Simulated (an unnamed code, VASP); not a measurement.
## CeC in VASP and in the unnamed code

```
CELL_PARAMETERS angstrom
3.05525 0.00000 0.00000
0.00000 3.05525 0.00000
0.00000 0.00000 3.05525
ATOMIC_POSITIONS crystal
Ce 0.00000 0.01637 0.00000
C 0.50000 0.50000 0.50000
```

Alike in both runs: task single point; functional PBEsol; k mesh 10 × 10 × 10; occupations gaussian, width 0.05 eV; no spin polarisation.

|  | VASP | unnamed code |
| --- | --- | --- |
| version | VASP 6.6.1 | unnamed code |
| potentials or method | VASP PAW PBE potentials, release 64 (Ce, C) | scalar-relativistic, plane waves, PAW |
| plane-wave cutoff (eV) | 520 | 420 |
| valence electrons in the cell | 16 | 16 |

VASP gave:

| Item | Value |
| --- | --- |
| gap on the k mesh at the Fermi level (eV) | none |
| pressure (GPa) | 0.0 |
| largest component of the traceless stress (GPa) | 0.43 |
| rms of the force components (eV/Å) | 0.016 |

What did the unnamed code give for the same quantities?

gap on the k mesh at the Fermi level (eV): none; pressure (GPa): 0.1; largest component of the traceless stress (GPa): 0.42; rms of the force components (eV/Å): 0.018.

Atom by atom the forces differ by 0.002 eV/Å (rms over components). A gap of «none» marks a metal or a gap that the smearing closes.

Caveats: the PAW data sets were made with another functional, which shifts forces and pressure a little (VASP); without U or exact exchange the f levels are misplaced, which can close gaps and shift moments and volumes. Spin polarisation is off, so any magnetic state and its effect on volume and gap are missing. The runs have no spin-orbit coupling, so splittings on Ce are missing.
